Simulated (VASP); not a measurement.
# CdH2: band edges, masses and strain, part 7 of 11

Aim: the gap of CdH2, the masses at its band edges and their response to strain. The cell is generated by rule, not measured, and may not be a known phase.

VASP 6.6.1, plane waves and PAW; the level of theory is named at each step.

So far, least gap on mesh and path (eV): step 3 (bands on a dense mesh, PBE) 1.32; step 5 (bands with spin-orbit coupling, PBE, spin-orbit coupling) 1.33; step 8 (bands on the mesh of the strain series, PBE) 1.33; step 10 (bands of the strained cell, strain hydrostatic -0.5 %, PBE) 1.37.

## Step 12: Bands of the strained cell, strain hydrostatic 0.5 %

Level of this step: PBE; plane waves and PAW (Cd, H); invented cell (VASP).

File INCAR:

```
SYSTEM = CdH2
PREC = Accurate
ENCUT = 400
EDIFF = 1E-06
NELM = 100
ISMEAR = 0
SIGMA = 0.02
LREAL = .FALSE.
ALGO = Normal
GGA = PE
NBANDS = 20
LORBIT = 11
LWAVE = .FALSE.
LCHARG = .FALSE.
KPAR = 4
ISIF = 2
```

File POSCAR:

```
CdH2
1.0
    3.3400175779      0.0000000000      0.0000000000
   -1.6700087884      2.8925400716      0.0000000000
    0.0000000000      0.0000000000      5.6416177500
Cd H
1 2
Direct
    0.0000000000      0.0000000000      0.0000000000
    0.3333333330      0.6666666670      0.1666805618
    0.6666666670      0.3333333330      0.8333194382
```

File KPOINTS:

```
Automatic mesh
0
Gamma
10 10 6
0 0 0
```

File KPOINTS_OPT:

```
Line mode
16
Line-mode
Reciprocal
  0.00000000   0.00000000   0.00000000 GAMMA
  0.50000000   0.00000000   0.00000000 M

  0.50000000   0.00000000   0.00000000 M
  0.33333333   0.33333333   0.00000000 K

  0.33333333   0.33333333   0.00000000 K
  0.00000000   0.00000000   0.00000000 GAMMA

  0.00000000   0.00000000   0.00000000 GAMMA
  0.00000000   0.00000000   0.50000000 A

  0.00000000   0.00000000   0.50000000 A
  0.50000000   0.00000000   0.50000000 L

  0.50000000   0.00000000   0.50000000 L
  0.33333333   0.33333333   0.50000000 H

  0.33333333   0.33333333   0.50000000 H
  0.00000000   0.00000000   0.50000000 A

  0.50000000   0.00000000   0.50000000 L
  0.50000000   0.00000000   0.00000000 M

  0.33333333   0.33333333   0.00000000 K
  0.33333333   0.33333333   0.50000000 H
```

Potentials, in the order of the species: Cd and H (PBE family, release 64).

The run is started by

```
> mpirun -np 4 vasp_std
```

The program printed:

```text
[... set-up lines as in an earlier step ...]
 entering main loop
       N       E                     dE             d eps       ncg     rms          rms(c)
DAV:   1     0.705688571185E+02    0.70569E+02   -0.56579E+03  2992   0.494E+02
DAV:   2    -0.465819569732E+01   -0.75227E+02   -0.70587E+02  3312   0.161E+02
DAV:   3    -0.684943500969E+01   -0.21912E+01   -0.21841E+01  3468   0.294E+01
DAV:   4    -0.685574629670E+01   -0.63113E-02   -0.63110E-02  3244   0.158E+00
[...]
DAV:  10    -0.621307523400E+01   -0.27184E-03   -0.24901E-04  3180   0.106E-01    0.212E-02
DAV:  11    -0.621309020540E+01   -0.14971E-04   -0.15609E-05  3280   0.213E-02    0.978E-03
DAV:  12    -0.621309039804E+01   -0.19264E-06   -0.99641E-07  3252   0.744E-03
   1 F= -.62130904E+01 E0= -.62130904E+01  d E =-.688192E-17
 Start KPOINTS_OPT (optional k-point list driver)
k-point batch [1-72\144]
       N       E                     dE             ncg
DAV:   1    -0.290224665559E+04   -0.20448E+05     3040
DAV:   2    -0.830062387414E+04   -0.53984E+04     3396
DAV:   3    -0.845653984789E+04   -0.15592E+03     3576
DAV:   4    -0.845701603653E+04   -0.47619E+00     3300
DAV:   5    -0.845701947678E+04   -0.34402E-02     3396
DAV:   6    -0.845701951888E+04   -0.42097E-04     3496
DAV:   7    -0.845701951939E+04   -0.51474E-06     2804
k-point batch [73-144\144]
       N       E                     dE             ncg
DAV:   1    -0.286555488276E+04   -0.34651E+05     3064
DAV:   2    -0.800174231370E+04   -0.51362E+04     3336
DAV:   3    -0.815158042434E+04   -0.14984E+03     3404
DAV:   4    -0.815201899954E+04   -0.43858E+00     3180
DAV:   5    -0.815202217573E+04   -0.31762E-02     3360
DAV:   6    -0.815202221486E+04   -0.39131E-04     3224
DAV:   7    -0.815202221534E+04   -0.48686E-06     2388
```

Run time: 21 s. Hardware: 4 MPI ranks of AMD EPYC 7R43, shared host; peak memory 0.75 GiB; 82 s of CPU time.

OUTCAR, selected parts (step 12):

```text
  Total       -1.6839155     -1.6839155     -0.2337181     -0.0000000      0.0000000     -0.0000000
  in kB      -49.4993020    -49.4993020     -6.8702289     -0.0000000      0.0000000     -0.0000000
  external PRESSURE =     -35.2896109 kB  Pullay stress =       0.0000000 kB

 POSITION                                       TOTAL-FORCE (eV/Angst)
 -----------------------------------------------------------------------------------
      0.00000      0.00000      0.00000         0.000000      0.000000      0.000000
     -0.00000      1.92836      0.94035         0.000000     -0.000000     -0.000077
      1.67001      0.96418      4.70127        -0.000000      0.000000      0.000077
 -----------------------------------------------------------------------------------
    total drift:                               -0.000000     -0.000000      0.000000

  FREE ENERGIE OF THE ION-ELECTRON SYSTEM (eV)
  ---------------------------------------------------
  free  energy   TOTEN  =        -6.2130903980 eV

  energy  without entropy=       -6.2130903980  energy(sigma->0) =       -6.21309040

[... 2 parts as in an earlier step ...]

[... 1 further part left out ...]
[key lines of the parts left out:]
E-fermi :  -2.2032
```

The electronic bands at the labelled points (eV, zero at the valence-band top; v1 is the highest filled band, c1 the lowest empty one):

```
          point     v4     v3     v2     v1    c1    c2     c3     c4
              Γ  -7.15  -7.15  -6.24  -1.87  4.87  8.68   9.88  13.01
0.47 of the way  -7.25  -7.18  -5.57  -0.82  5.59  5.75   7.65  10.16
              M  -7.14  -6.93  -3.16  -1.04  3.40  4.86   8.40   8.69
0.53 of the way  -7.15  -7.13  -2.48  -0.88  2.47  5.42   6.77   8.88
              K  -7.33  -7.18  -1.22  -1.22  1.29  6.71   6.71   6.77
0.47 of the way  -7.25  -7.10  -4.89  -0.29  4.64  5.71   6.41   9.33
              Γ  -7.15  -7.15  -6.24  -1.87  4.87  8.68   9.88  13.01
0.53 of the way  -7.15  -7.15  -6.18  -2.11  5.55  8.67  10.05  13.07
              A  -7.15  -7.15  -6.14  -2.29  6.20  8.63  10.82  11.17
0.53 of the way  -7.22  -7.16  -5.23  -0.94  4.62  6.56   9.10   9.88
              L  -7.13  -6.93  -3.10  -0.97  3.11  4.09   8.50   9.42
0.47 of the way  -7.14  -7.09  -2.58  -0.85  2.63  4.50   6.39   8.81
              H  -7.33  -7.17  -1.17  -1.17  1.42  5.81   6.04   6.04
0.47 of the way  -7.25  -7.10  -4.80  -0.61  4.72  5.03   8.59   9.76
              A  -7.15  -7.15  -6.14  -2.29  6.20  8.63  10.82  11.17
      jump to L  -7.13  -6.93  -3.10  -0.97  3.11  4.09   8.50   9.42
0.47 of the way  -7.13  -6.93  -3.13  -1.00  3.23  4.40   8.45   9.05
              M  -7.14  -6.93  -3.16  -1.04  3.40  4.86   8.40   8.69
      jump to K  -7.33  -7.18  -1.22  -1.22  1.29  6.71   6.71   6.77
0.47 of the way  -7.33  -7.18  -1.20  -1.20  1.34  6.28   6.37   6.37
              H  -7.33  -7.17  -1.17  -1.17  1.42  5.81   6.04   6.04
```

Of the projections kept (Cd, H), the largest for each band there; the rest of the weight can lie on other orbitals:

```
point       v4       v3       v2       v1       c1       c2       c3       c4
    Γ  Cd 1.00  Cd 1.00  Cd 0.82   H 0.74  Cd 0.92   H 0.73   H 0.67  Cd 0.96
    M  Cd 1.00  Cd 1.00   H 0.64  Cd 0.72  Cd 0.57  Cd 0.81  Cd 0.93  Cd 0.79
    K  Cd 1.00  Cd 1.00   H 0.54   H 0.54  Cd 0.98  Cd 0.62  Cd 0.62  Cd 0.96
    Γ  Cd 1.00  Cd 1.00  Cd 0.82   H 0.74  Cd 0.92   H 0.73   H 0.67  Cd 0.96
    A  Cd 1.00  Cd 1.00  Cd 0.82   H 0.73   H 1.00  Cd 0.54  Cd 0.74   H 0.63
    L  Cd 1.00  Cd 1.00   H 0.64  Cd 0.71  Cd 0.62  Cd 0.84  Cd 0.93  Cd 0.64
```

For the least gap on mesh and path, step 8 gave 1.33 eV; this run, with strain hydrostatic 0.5 %, gives 1.29 eV.

## Step 13: Strained cell, atoms relaxed, strain along x -0.5 %

INCAR, as its differences from that of step 12:

```diff
@@ -10,3 +10,3 @@
 GGA = PE
-NBANDS = 20
+NBANDS = 13
 LORBIT = 11
@@ -15,2 +15,5 @@
 KPAR = 4
+IBRION = 2
+NSW = 30
 ISIF = 2
+EDIFFG = -0.003
```

File POSCAR:

```
CdH2
1.0
    3.3067835721      0.0000000000      0.0000000000
   -1.6533917856      2.8781493250      0.0000000000
    0.0000000000      0.0000000000      5.6135500000
Cd H
1 2
Direct
    0.0000000000      0.0000000000      0.0000000000
    0.3333333330      0.6666666670      0.1689367842
    0.6666666670      0.3333333330      0.8310632158
```

KPOINTS is that of step 12.

The run is started by

```
> mpirun -np 4 vasp_std
```

The program printed:

```text
[... set-up lines as in an earlier step ...]
 entering main loop
       N       E                     dE             d eps       ncg     rms          rms(c)
DAV:   1     0.614757317252E+02    0.61476E+02   -0.60414E+03  4680   0.761E+02
DAV:   2    -0.506601284474E+01   -0.66542E+02   -0.63599E+02  5272   0.216E+02
DAV:   3    -0.686767492195E+01   -0.18017E+01   -0.17995E+01  5197   0.388E+01
DAV:   4    -0.687247795991E+01   -0.48030E-02   -0.48029E-02  5037   0.205E+00
[...]
DAV:  10    -0.623318656580E+01   -0.32329E-03   -0.30841E-04  4937   0.159E-01    0.196E-02
DAV:  11    -0.623319907095E+01   -0.12505E-04   -0.15187E-05  5312   0.318E-02    0.159E-02
DAV:  12    -0.623319982798E+01   -0.75703E-06   -0.24772E-06  4852   0.157E-02
   1 F= -.62331998E+01 E0= -.62331998E+01  d E =-.623320E+01
[...]
2 F= -.62332149E+01 E0= -.62332149E+01  d E =-.150689E-04
[...]
3 F= -.62332470E+01 E0= -.62332470E+01  d E =-.471285E-04
[...]
4 F= -.62332494E+01 E0= -.62332494E+01  d E =-.495986E-04
[...]
5 F= -.62332581E+01 E0= -.62332581E+01  d E =-.582770E-04
[...]
reached required accuracy - stopping structural energy minimisation
```

The job ended after 30 s (4 MPI ranks; peak memory 0.74 GiB).

OUTCAR, selected parts (step 13):

```text
  Total       -1.4816432     -1.4946783     -0.2280162     -0.0000000      0.0007982      0.0000000
  in kB      -44.4321711    -44.8230725     -6.8378516     -0.0000000      0.0239374      0.0000000
  external PRESSURE =     -32.0310317 kB  Pullay stress =       0.0000000 kB

 POSITION                                       TOTAL-FORCE (eV/Angst)
 -----------------------------------------------------------------------------------
      0.00000      0.00000      0.00000        -0.000000      0.000000      0.000000
     -0.00000      1.92089      0.95239         0.000000      0.001116     -0.000936
      1.65339      0.95726      4.66116        -0.000000     -0.001116      0.000936
 -----------------------------------------------------------------------------------
    total drift:                                0.000000      0.000000     -0.000000

  FREE ENERGIE OF THE ION-ELECTRON SYSTEM (eV)
  ---------------------------------------------------
  free  energy   TOTEN  =        -6.2332581050 eV

  energy  without entropy=       -6.2332581050  energy(sigma->0) =       -6.23325810

[... 1 part as in an earlier step ...]

[... 3 further parts left out ...]
[key lines of the parts left out:]
E-fermi :  -2.1559
```

The run keeps the 4 symmetry operations of its start, so it cannot find a distortion of lower symmetry.

Hardly anything moved in the relaxation; the energy changed by under 0.2 meV an atom.

## Step 14: Bands of the strained cell, strain along x -0.5 %

INCAR, as its differences from that of step 13:

```diff
@@ -10,3 +10,3 @@
 GGA = PE
-NBANDS = 13
+NBANDS = 20
 LORBIT = 11
@@ -15,5 +15,2 @@
 KPAR = 4
-IBRION = 2
-NSW = 30
 ISIF = 2
-EDIFFG = -0.003
```

File POSCAR:

```
CdH2
1.0
    3.3067835721      0.0000000000      0.0000000000
   -1.6533917856      2.8781493250      0.0000000000
    0.0000000000      0.0000000000      5.6135500000
Cd H
1 2
Direct
    0.0000000000      0.0000000000      0.0000000000
    0.3337028050      0.6674056111      0.1696596612
    0.6662971950      0.3325943889      0.8303403388
```

KPOINTS is that of step 13.

File KPOINTS_OPT:

```
Line mode
16
Line-mode
Reciprocal
  0.00000000   0.00000000   0.00000000 GAMMA
 -0.66500417   0.33250208   0.00000000 X

 -0.66500417   0.33250208   0.00000000 X
 -0.50000000   0.00000000   0.00000000 S

 -0.50000000   0.00000000   0.00000000 S
 -0.50000000   0.00000000   0.50000000 R

 -0.50000000   0.00000000   0.50000000 R
 -0.66500417   0.33250208   0.50000000 A

 -0.66500417   0.33250208   0.50000000 A
  0.00000000   0.00000000   0.50000000 Z

  0.00000000   0.00000000   0.50000000 Z
  0.00000000   0.00000000   0.00000000 GAMMA

  0.00000000   0.00000000   0.00000000 GAMMA
  0.00000000  -0.50000000   0.00000000 Y

  0.00000000  -0.50000000   0.00000000 Y
 -0.33499583  -0.33250208   0.00000000 X1

 -0.33499583  -0.33250208   0.00000000 X1
 -0.33499583  -0.33250208   0.50000000 A1

 -0.33499583  -0.33250208   0.50000000 A1
  0.00000000  -0.50000000   0.50000000 T

  0.00000000  -0.50000000   0.50000000 T
  0.00000000  -0.50000000   0.00000000 Y

  0.00000000   0.00000000   0.50000000 Z
  0.00000000  -0.50000000   0.50000000 T
```

The run is started by

```
> mpirun -np 4 vasp_std
```

The program printed:

```text
[... set-up lines as in an earlier step ...]
 entering main loop
       N       E                     dE             d eps       ncg     rms          rms(c)
DAV:   1     0.690586563201E+02    0.69059E+02   -0.56984E+03  7232   0.496E+02
DAV:   2    -0.475203274897E+01   -0.73811E+02   -0.68739E+02  7900   0.159E+02
DAV:   3    -0.686599927539E+01   -0.21140E+01   -0.21073E+01  8292   0.290E+01
DAV:   4    -0.687196932420E+01   -0.59700E-02   -0.59698E-02  7636   0.154E+00
[...]
DAV:  10    -0.623324310754E+01   -0.26332E-03   -0.23981E-04  7540   0.105E-01    0.211E-02
DAV:  11    -0.623325755481E+01   -0.14447E-04   -0.15236E-05  7804   0.212E-02    0.101E-02
DAV:  12    -0.623325776476E+01   -0.20995E-06   -0.10306E-06  7648   0.754E-03
   1 F= -.62332578E+01 E0= -.62332578E+01  d E =-.286080E-25
 Start KPOINTS_OPT (optional k-point list driver)
k-point batch [1-172\192]
       N       E                     dE             ncg
DAV:   1    -0.632918737752E+04   -0.71295E+05     7176
DAV:   2    -0.191643345977E+05   -0.12835E+05     8008
DAV:   3    -0.195412615365E+05   -0.37693E+03     8324
DAV:   4    -0.195423812478E+05   -0.11197E+01     7708
DAV:   5    -0.195423892376E+05   -0.79898E-02     8100
DAV:   6    -0.195423893362E+05   -0.98598E-04     7960
DAV:   7    -0.195423893374E+05   -0.12245E-05     6132
DAV:   8    -0.195423893375E+05   -0.12227E-06     4932
k-point batch [173-192\192]
       N       E                     dE             ncg
DAV:   1     0.594541020564E+05   -0.73565E+04      840
DAV:   2     0.579539956599E+05   -0.15001E+04      916
DAV:   3     0.579123632297E+05   -0.41632E+02      960
DAV:   4     0.579122438208E+05   -0.11941E+00      920
DAV:   5     0.579122429435E+05   -0.87732E-03      912
DAV:   6     0.579122429330E+05   -0.10532E-04      932
DAV:   7     0.579122429328E+05   -0.12882E-06      728
```

Wall time 37 s (4 MPI ranks); peak memory 1.1 GiB.

From OUTCAR (step 14):

```text
  Total       -1.4816280     -1.4897558     -0.2345908     -0.0000000      0.0022702      0.0000000
  in kB      -44.4317130    -44.6754530     -7.0350117     -0.0000000      0.0680798      0.0000000
  external PRESSURE =     -32.0473926 kB  Pullay stress =       0.0000000 kB

 POSITION                                       TOTAL-FORCE (eV/Angst)
 -----------------------------------------------------------------------------------
      0.00000      0.00000      0.00000         0.000000      0.000000      0.000000
     -0.00000      1.92089      0.95239         0.000000      0.001183     -0.000873
      1.65339      0.95726      4.66116        -0.000000     -0.001183      0.000873
 -----------------------------------------------------------------------------------
    total drift:                                0.000000      0.000000     -0.000000

  FREE ENERGIE OF THE ION-ELECTRON SYSTEM (eV)
  ---------------------------------------------------
  free  energy   TOTEN  =        -6.2332577648 eV

  energy  without entropy=       -6.2332577648  energy(sigma->0) =       -6.23325776

[... 1 part as in an earlier step ...]

[... 2 further parts left out ...]
[key lines of the parts left out:]
E-fermi :  -2.1014
```

The run ends at a pressure of -3.20 GPa, with forces up to 0.0015 eV/Å.

## Step 15: Strained cell, atoms relaxed, strain along x 0.5 %

INCAR, as its differences from that of step 14:

```diff
@@ -10,3 +10,3 @@
 GGA = PE
-NBANDS = 20
+NBANDS = 13
 LORBIT = 11
@@ -15,2 +15,5 @@
 KPAR = 4
+IBRION = 2
+NSW = 30
 ISIF = 2
+EDIFFG = -0.003
```

File POSCAR:

```
CdH2
1.0
    3.3400175779      0.0000000000      0.0000000000
   -1.6700087884      2.8781493250      0.0000000000
    0.0000000000      0.0000000000      5.6135500000
Cd H
1 2
Direct
    0.0000000000      0.0000000000      0.0000000000
    0.3333333330      0.6666666670      0.1689367842
    0.6666666670      0.3333333330      0.8310632158
```

KPOINTS is that of step 14.

The run is started by

```
> mpirun -np 4 vasp_std
```

The program printed:

```text
[... set-up lines as in an earlier step ...]
 entering main loop
       N       E                     dE             d eps       ncg     rms          rms(c)
DAV:   1     0.626066860262E+02    0.62607E+02   -0.59860E+03  4624   0.759E+02
DAV:   2    -0.499227064196E+01   -0.67599E+02   -0.64424E+02  5267   0.216E+02
DAV:   3    -0.685573210373E+01   -0.18635E+01   -0.18614E+01  5152   0.396E+01
DAV:   4    -0.686072651785E+01   -0.49944E-02   -0.49943E-02  5172   0.210E+00
[...]
DAV:  10    -0.622003140073E+01   -0.32886E-03   -0.31764E-04  4897   0.161E-01    0.198E-02
DAV:  11    -0.622004407079E+01   -0.12670E-04   -0.15341E-05  5342   0.316E-02    0.155E-02
DAV:  12    -0.622004483718E+01   -0.76639E-06   -0.23958E-06  4822   0.152E-02
   1 F= -.62200448E+01 E0= -.62200448E+01  d E =-.622004E+01
[...]
2 F= -.62200620E+01 E0= -.62200620E+01  d E =-.171357E-04
[...]
3 F= -.62200982E+01 E0= -.62200982E+01  d E =-.533143E-04
[...]
4 F= -.62201031E+01 E0= -.62201031E+01  d E =-.582402E-04
[...]
5 F= -.62201126E+01 E0= -.62201126E+01  d E =-.677979E-04
[...]
reached required accuracy - stopping structural energy minimisation
```

It took 32 s on 4 MPI ranks; peak memory 0.75 GiB; 2.1 min of CPU time.

From OUTCAR (step 15):

```text
  Total       -1.6240302     -1.6144670     -0.2468938     -0.0000000     -0.0007669     -0.0000000
  in kB      -48.2175373    -47.9336039     -7.3302903     -0.0000000     -0.0227696     -0.0000000
  external PRESSURE =     -34.4938105 kB  Pullay stress =       0.0000000 kB

 POSITION                                       TOTAL-FORCE (eV/Angst)
 -----------------------------------------------------------------------------------
      0.00000      0.00000      0.00000         0.000000      0.000000      0.000000
     -0.00000      1.91650      0.94403        -0.000000     -0.001173      0.000940
      1.67001      0.96165      4.66952         0.000000      0.001173     -0.000940
 -----------------------------------------------------------------------------------
    total drift:                                0.000000      0.000000     -0.000000

  FREE ENERGIE OF THE ION-ELECTRON SYSTEM (eV)
  ---------------------------------------------------
  free  energy   TOTEN  =        -6.2201126351 eV

  energy  without entropy=       -6.2201126351  energy(sigma->0) =       -6.22011264

[... 2 parts as in an earlier step ...]

[... 2 further parts left out ...]
[key lines of the parts left out:]
E-fermi :  -2.1770
```

No atom moved by 0.005 Å in the relaxation.

(Continued in part 8 of 11.)

[Lines on the potential files, build, host, timing and source positions are cut from VASP's logs without a mark.]

[Logs are printed without paths, hosts, clocks, repeated set-up lines and the standing remarks that a program may print on its own settings, such as how far it seeks lower states.]

[Hosts, paths, dates, database ids (printed as entryN), source tags and the programs' standing remarks are cut or masked in the printed files.]

[In band tables of VASP the shares of atoms and orbitals are scaled to a sum of 1 inside the atoms' spheres.]
